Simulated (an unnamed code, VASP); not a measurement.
# Cross-check of SiO2 (1T-SiO2, 1 layer) between VASP and the unnamed code, part 2 of 2

Wanted: the spread between two codes on one cell, functional and k mesh. Of the first pair: The structure shown is the start of the unnamed-code relaxation below; VASP solves that cell, so the two are compared at the walk's first step.

VASP 6.6.1 and the unnamed code.

So far: The structure; the unnamed code: relaxation, PBE.

## Step 3: VASP: single point, PBE, start cell, pair 1

Level of this step: PBE; plane waves and PAW (O, Si) (VASP).

The same cell, functional, mesh and smearing now go to VASP, with its own data sets.

Lines of VASP's logs that name or quote its potential files are left out.

Input file INCAR:

```
SYSTEM = SiO2
PREC = Accurate
ENCUT = 520
EDIFF = 1E-06
NELM = 120
ISMEAR = -1
SIGMA = 0.05
LREAL = .FALSE.
ALGO = Normal
GGA = PE
NBANDS = 14
LORBIT = 11
LWAVE = .FALSE.
LCHARG = .FALSE.
ISIF = 2
LDIPOL = .TRUE.
IDIPOL = 3
DIPOL = 0.5 0.5 0.5
LVHAR = .TRUE.
LASPH = .TRUE.
GGA_COMPAT = .FALSE.
EFERMI = MIDGAP
NELMDL = -8
```

Input file POSCAR:

```
SiO2
1.0
    2.4217970000      0.0000000000      0.0000000000
   -1.2108980000      2.0973380000      0.0000000000
    0.0000000000      0.0000000000     18.8590400000
O Si
2 1
Direct
    0.6666666667      0.3333333333      0.4507122314
    0.3333333333      0.6666666667      0.5492877686
    0.0000000000      0.0000000000      0.5000000000
```

Input file KPOINTS:

```
Automatic mesh
0
Gamma
12 12 1
0 0 0
```

PAW data sets: O and Si (PBE family, release 64).

The run is started by

```console
mpirun -np 1 vasp_std
```

Numbers of over 12 decimals in the logs are rounded to 6 here.

The log of the run:

```text
[banner, memory and clock lines left out]
running    1 mpi-ranks, on    1 nodes
 distrk:  each k-point on    1 cores,    1 groups
 distr:  one band on    1 cores,    1 groups

 POSCAR found type information on POSCAR O Si
 POSCAR found :  2 types and       3 ions
 LDA part: xc-table for (Slater+PW92), standard interpolation
 POSCAR, INCAR and KPOINTS ok, starting setup
 FFT: planning ... GRIDC
 FFT: planning ... GRID_SOFT
 FFT: planning ... GRID
 WAVECAR not read
 entering main loop
       N       E                     dE             d eps       ncg     rms          rms(c)
DAV:   1     0.140582545162E+03    0.14058E+03   -0.71399E+03   572   0.910E+02
DAV:   2    -0.121855026834E+02   -0.15277E+03   -0.13282E+03   848   0.237E+02
DAV:   3    -0.232757675600E+02   -0.11090E+02   -0.11031E+02   748   0.746E+01
DAV:   4    -0.234179986184E+02   -0.14223E+00   -0.14216E+00   652   0.966E+00
DAV:   5    -0.234202484621E+02   -0.22498E-02   -0.22495E-02   718   0.120E+00
DAV:   6    -0.234203046821E+02   -0.56220E-04   -0.56220E-04   646   0.186E-01
DAV:   7    -0.234203065586E+02   -0.18765E-05   -0.18766E-05   736   0.310E-02
DAV:   8    -0.234203066382E+02   -0.79550E-07   -0.79569E-07   598   0.569E-03    0.155E+01
DAV:   9    -0.211844018591E+02    0.22359E+01   -0.59345E+00   694   0.208E+01    0.786E+00
DAV:  10    -0.211323360330E+02    0.52066E-01   -0.89480E-01   742   0.660E+00    0.217E+00
DAV:  11    -0.211159690383E+02    0.16367E-01   -0.49265E-02   748   0.205E+00    0.737E-01
DAV:  12    -0.211099983825E+02    0.59707E-02   -0.91808E-03   718   0.842E-01    0.190E-01
DAV:  13    -0.211090560114E+02    0.94237E-03   -0.96748E-04   754   0.249E-01    0.715E-02
DAV:  14    -0.211086675933E+02    0.38842E-03   -0.61607E-04   718   0.200E-01    0.567E-02
DAV:  15    -0.211089519915E+02   -0.28440E-03   -0.16553E-04   688   0.889E-02    0.501E-02
DAV:  16    -0.211091365786E+02   -0.18459E-03   -0.21196E-04   604   0.863E-02    0.134E-02
DAV:  17    -0.211093846882E+02   -0.24811E-03   -0.28059E-05   604   0.352E-02    0.130E-02
DAV:  18    -0.211094936390E+02   -0.10895E-03   -0.62855E-06   640   0.151E-02    0.501E-03
DAV:  19    -0.211096054920E+02   -0.11185E-03   -0.10114E-05   652   0.170E-02    0.329E-03
DAV:  20    -0.211096293032E+02   -0.23811E-04   -0.17247E-06   580   0.681E-03    0.108E-03
DAV:  21    -0.211096509624E+02   -0.21659E-04   -0.90821E-07   522   0.437E-03    0.290E-03
DAV:  22    -0.211096552070E+02   -0.42446E-05   -0.10954E-07   494   0.249E-03    0.632E-04
DAV:  23    -0.211096565812E+02   -0.13742E-05   -0.24220E-08   446   0.113E-03    0.107E-03
DAV:  24    -0.211096568379E+02   -0.25661E-06   -0.96352E-09   482   0.788E-04
   1 F= -.21109657E+02 E0= -.21109657E+02  d E =0.000000E+00
```

OUTCAR, selected parts (step 3):

```text
ion  position               nearest neighbor table
   1  0.667  0.333  0.451-   3 1.68   3 1.68   3 1.68
   2  0.333  0.667  0.549-   3 1.68   3 1.68   3 1.68
   3  0.000  0.000  0.500-   1 1.68   2 1.68   2 1.68   1 1.68   1 1.68   2 1.68

  LATTYP: Found a hexagonal cell.
 ALAT       =     2.4217970000
 C/A-ratio  =     7.7872092500

 Subroutine GETGRP returns: Found 12 space group operations
 (whereof 12 operations were pure point group operations)

The static configuration has the point symmetry D_3d.

 Found     19 irreducible k-points:

   k-points           NKPTS =     19   k-points in BZ     NKDIM =     19   number of bands    NBANDS=     14

   dimension x,y,z NGX =    18 NGY =   18 NGZ =  140
   dimension x,y,z NGXF=    36 NGYF=   36 NGZF=  280

   ENCUT  =  520.0 eV  38.22 Ry    6.18 a.u.   4.50  4.50 35.07*2*pi/ulx,y,z

   NELECT =      16.0000    total number of electrons

 k-points in reciprocal lattice and weights: Automatic mesh
   0.00000000  0.00000000  0.00000000       0.007
   0.08333333 -0.00000000  0.00000000       0.042
   0.16666667 -0.00000000  0.00000000       0.042
   0.25000000 -0.00000000  0.00000000       0.042
   0.33333333 -0.00000000  0.00000000       0.042
   0.41666667 -0.00000000  0.00000000       0.042
   0.50000000 -0.00000000  0.00000000       0.021
   0.08333333  0.08333333  0.00000000       0.042
   0.16666667  0.08333333  0.00000000       0.083
[...]
0.33333333  0.25000000  0.00000000       0.083
   0.33333333  0.33333333  0.00000000       0.014

 dipolmoment           0.000000      0.000000     -0.000000 electrons x Angstroem

 average (electrostatic) potential at core
       1 -79.1774       2 -79.1774       3 -92.9646

 E-fermi :  -1.2961

 k-point     1 :       0.0000    0.0000    0.0000
  band No.  band energies     occupation
    ...
      4      -7.1012      2.00000
      5      -7.1012      2.00000
      6      -6.7329      2.00000
      7      -5.7057      2.00000
      8      -5.7057      2.00000
      9       3.1136      0.00000
     10       3.4374      0.00000
     11       3.9719      0.00000
     12       5.0963      0.00000
     13       5.5210      0.00000
    ...

 k-point     2 :       0.0833   -0.0000    0.0000
  band No.  band energies     occupation
    ...
      4      -8.1010      2.00000
      5      -7.2711      2.00000
      6      -6.3770      2.00000
      7      -6.1588      2.00000
      8      -5.7743      2.00000
      9       3.3659      0.00000
     10       3.6495      0.00000
     11       4.2196      0.00000
     12       5.3103      0.00000
     13       5.8467      0.00000
    ...

 k-point     3 :       0.1667   -0.0000    0.0000
  band No.  band energies     occupation
    ...
      4      -9.7714      2.00000
      5      -7.6892      2.00000
      6      -7.5688      2.00000
      7      -6.0011      2.00000
      8      -5.9816      2.00000
      9       4.0810      0.00000
     10       4.2734      0.00000
     11       4.9392      0.00000
     12       5.9398      0.00000
     13       6.6447      0.00000
    ...

  Total       16.4872627     16.4872670      4.5763080      0.0000039      0.0000000     -0.0000000
  in kB      275.7613500    275.7614223     76.5420483      0.0000657      0.0000000     -0.0000000
  external PRESSURE =     209.3549402 kB  Pullay stress =       0.0000000 kB

  energy-cutoff  :      520.00
  volume of cell :       95.79
      direct lattice vectors                 reciprocal lattice vectors
     2.421797000  0.000000000  0.000000000     0.412916524  0.238397337  0.000000000
    -1.210898000  2.097338000  0.000000000     0.000000000  0.476794870  0.000000000
     0.000000000  0.000000000 18.859040000     0.000000000  0.000000000  0.053024968

 POSITION                                       TOTAL-FORCE (eV/Angst)
 -----------------------------------------------------------------------------------
      1.21090      0.69911      8.50000         0.000000     -0.000000     -2.494151
      0.00000      1.39823     10.35904        -0.000000      0.000000      2.494151
      0.00000      0.00000      9.42952        -0.000000      0.000000      0.000000
 -----------------------------------------------------------------------------------
    total drift:                               -0.000000      0.000000     -0.000000

  FREE ENERGIE OF THE ION-ELECTRON SYSTEM (eV)
  ---------------------------------------------------
  free  energy   TOTEN  =       -21.1096568379 eV

  energy  without entropy=      -21.1096568379  energy(sigma->0) =      -21.10965684

 vacuum level on the upper side and lower side of the slab         3.648         3.648

 total charge
# of ion       s       p       d       tot
------------------------------------------
    1        1.583   3.768   0.000   5.351
    2        1.583   3.768   0.000   5.351
    3        0.659   1.134   0.000   1.793
--------------------------------------------------
tot          3.825   8.669   0.000  12.494

[... 3 further parts left out ...]
```

## Step 4: Differences

Known differences besides the potentials themselves: the cutoff is 420 eV in the unnamed code and 520 eV in VASP. Total energies have different zeros and are not compared.

Forces (eV/Å; atoms numbered as in POSCAR):

```tsv
atom	unnamed code x, y, z	VASP x, y, z
O1	0.000, 0.000, -2.429	0.000, 0.000, -2.494
O2	0.000, 0.000, 2.429	0.000, 0.000, 2.494
Si3	0.000, 0.000, 0.000	0.000, 0.000, 0.000
```

The forces differ by 31 meV/Å r.m.s., which is 2.6 % of the r.m.s. force of 1.176 eV/Å (both taken over all components). Where the cell holds vacuum, a pressure given here is an average over it and none of the material.

## Step 5: unnamed code: relaxation, PBE

This run makes the geometry at which the two programs are then compared.

The structure compared here is the end of the unnamed-code relaxation.

This is the run of step 2 again, met here at its other cell.

## Step 6: VASP: single point, PBE, cell relaxed in part, pair 2

The same cell, functional, mesh and smearing now go to VASP, with its own data sets.

INCAR, as its differences from that of step 3:

```diff
@@ -2,3 +2,3 @@
 PREC = Accurate
-ENCUT = 520
+ENCUT = 600
 EDIFF = 1E-06
```

Input file POSCAR:

```
SiO2
1.0
    2.6979743068      0.0000000000      0.0000000000
   -1.3489871534      2.3365142884      0.0000000000
    0.0000000000      0.0000000000     18.8590399999
O Si
2 1
Direct
    0.6666666667      0.3333333333      0.4514385602
    0.3333333333      0.6666666667      0.5485614398
    0.0000000000      0.0000000000      0.5000000000
```

KPOINTS is that of step 3.

The run is started by

```console
mpirun -np 1 vasp_std
```

The log of the run:

```text
[... set-up lines as in an earlier step ...]
 entering main loop
       N       E                     dE             d eps       ncg     rms          rms(c)
DAV:   1     0.148298055918E+03    0.14830E+03   -0.68704E+03   532   0.994E+02
DAV:   2    -0.107091520640E+02   -0.15901E+03   -0.13780E+03   904   0.225E+02
DAV:   3    -0.247025268947E+02   -0.13993E+02   -0.13885E+02   730   0.826E+01
DAV:   4    -0.249159855012E+02   -0.21346E+00   -0.21323E+00   676   0.117E+01
[...]
DAV:  22    -0.227706207095E+02   -0.48797E-05   -0.87490E-08   488   0.158E-03    0.271E-04
DAV:  23    -0.227706223880E+02   -0.16785E-05   -0.45132E-08   500   0.821E-04    0.126E-04
DAV:  24    -0.227706225165E+02   -0.12846E-06   -0.68777E-09   536   0.427E-04
   1 F= -.22770623E+02 E0= -.22770623E+02  d E =0.000000E+00
```

Parts of OUTCAR (step 6):

```text
  Total        0.1025539      0.1025539     -0.0741854      0.0000000      0.0000000      0.0000000
  in kB        1.3820925      1.3820925     -0.9997771      0.0000000      0.0000000      0.0000000
  external PRESSURE =       0.5881360 kB  Pullay stress =       0.0000000 kB

 POSITION                                       TOTAL-FORCE (eV/Angst)
 -----------------------------------------------------------------------------------
      1.34899      0.77884      8.51370         0.000000     -0.000000     -0.011097
     -0.00000      1.55768     10.34534        -0.000000      0.000000      0.011097
      0.00000      0.00000      9.42952        -0.000000      0.000000      0.000000
 -----------------------------------------------------------------------------------
    total drift:                                0.000000     -0.000000      0.000000

  FREE ENERGIE OF THE ION-ELECTRON SYSTEM (eV)
  ---------------------------------------------------
  free  energy   TOTEN  =       -22.7706225165 eV

  energy  without entropy=      -22.7706225165  energy(sigma->0) =      -22.77062252

[... 1 part as in an earlier step ...]

[... 2 further parts left out ...]
[key lines of the parts left out:]
E-fermi :  -2.6070
```

## Step 7: Differences

What differs besides the data sets and the points named for the pairs above, as far as they apply: the cutoff is 420 eV in the unnamed code and 600 eV in VASP; the unnamed code's pressure holds a Pulay correction, VASP's none. Total energies have different zeros and are not compared.

Compared:

```tsv
quantity	unnamed code	VASP	difference
pressure (GPa)	0.01	0.06	-0.05
gap on the k mesh (eV)	6.602	6.576	+0.025
```

The largest component of a force difference here is 11 meV/Å. A gap on the mesh is an upper bound, since the band edges may lie between its points. Where the cell holds vacuum, a pressure given here is an average over it and none of the material.

## Step 8: What came out

- r.m.s. force difference (single point, PBE, start cell, pair 1): 2.6 % of the r.m.s. force
- difference in gap on the k mesh (single point, PBE, cell relaxed in part, pair 2): 0.025 eV

What this shows: The r.m.s. force difference is 2.6 % of the r.m.s. force (single point, PBE, start cell, pair 1), within the 3 % picked in this series as the mark of a large difference. How closely two codes agree says nothing of how well the functional describes the real material.

[Lines on the potential files, build, host, timing and source positions are cut from VASP's logs without a mark.]

[Logs are printed without paths, hosts, clocks, repeated set-up lines and the standing remarks that a program may print on its own settings, such as how far it seeks lower states.]

[Hosts, paths, dates, database ids (printed as entryN), source tags and the programs' standing remarks are cut or masked in the printed files.]

[VASP runs that did not converge can be left out without a line of their own.]
